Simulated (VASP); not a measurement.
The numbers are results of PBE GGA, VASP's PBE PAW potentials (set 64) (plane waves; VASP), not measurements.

A VASP calculation is set up with these files.

INCAR:
```
# general
SYSTEM  = AuAl2(110) slab
PREC    = Normal
ENCUT   = 400
LREAL   = Auto
LASPH   = .TRUE.

# electronic loop
EDIFF   = 1E-6
NELM    = 100
NELMIN  = 4
ALGO    = Normal
LMAXMIX = 6

# smearing
ISMEAR  = 1
SIGMA   = 0.1

# functional
GGA     = PE

# output
LWAVE   = .FALSE.
LCHARG  = .FALSE.
LORBIT  = 11
LVHAR   = .TRUE.

# other
LDIPOL  = .TRUE.
IDIPOL  = 3
DIPOL   = 0.5 0.5 0.5
```

POSCAR:
```
AuAl2(110) slab
1
    4.2825520718     0.0000000000     0.0000000000
    0.0000000000     6.0564427748     0.0000000000
    0.0000000000     0.0000000000    32.2713142146
Al Au
16 8
Direct
  0.5000000000   0.2520962630   0.2672910597
  0.0000000000   0.2522484268   0.3341056408
  1.0000000000   0.7477515732   0.3341056408
  0.5000000000   0.7479037370   0.2672910597
  0.5000000000   0.2460777488   0.4009692333
  1.0000000000   0.2506972252   0.4670072826
  0.0000000000   0.7493027748   0.4670072826
  0.5000000000   0.7539222512   0.4009692333
  0.5000000000   0.2493027748   0.5329927174
  0.0000000000   0.2539222512   0.5990307667
  1.0000000000   0.7460777488   0.5990307667
  0.5000000000   0.7506972252   0.5329927174
  0.5000000000   0.2477515732   0.6658943592
  0.0000000000   0.2479037370   0.7327089403
  1.0000000000   0.7520962630   0.7327089403
  0.5000000000   0.7522484268   0.6658943592
  1.0000000000   0.0000000000   0.2688056537
  0.5000000000   0.5000000000   0.3349300815
  1.0000000000   0.0000000000   0.4001846889
  0.5000000000   0.5000000000   0.4666789893
  1.0000000000   0.0000000000   0.5333210107
  0.5000000000   0.5000000000   0.5998153111
  1.0000000000   0.0000000000   0.6650699185
  0.5000000000   0.5000000000   0.7311943463
```

KPOINTS:
```
Automatic mesh
0
Gamma
 7 5 1
0 0 0
```

POTCAR, in this order: Al Au (PBE.64 set). Program: vasp_std. Read from the step before: WAVECAR.

Unless said otherwise, spin-orbit coupling is left out, though it shifts the bands of the heavy elements here.

Q: Estimate the energy per atom (σ→0), band gap (on the k-mesh).

A: 
- energy per atom (σ→0) = -3.857 eV/atom
- band gap (on the k-mesh) = none (metal, semimetal or under 0.01 eV)

**OSZICAR**
```
       N       E                     dE             d eps       ncg     rms          rms(c)
DAV:   1    -0.925732043920E+02   -0.92573E+02   -0.19274E-05  2178   0.259E-02    0.710E-03
DAV:   2    -0.925732064159E+02   -0.20238E-05   -0.49916E-05  2116   0.420E-02    0.596E-03
DAV:   3    -0.925732016456E+02    0.47702E-05   -0.22573E-05  1630   0.231E-02    0.118E-03
DAV:   4    -0.925732016284E+02    0.17269E-07   -0.15188E-06  1411   0.507E-03
   1 F= -.92573202E+02 E0= -.92575187E+02  d E =0.595638E-02
```

The cell is a thin slab with vacuum, built from AuAl2 (fluorite): (110) face.
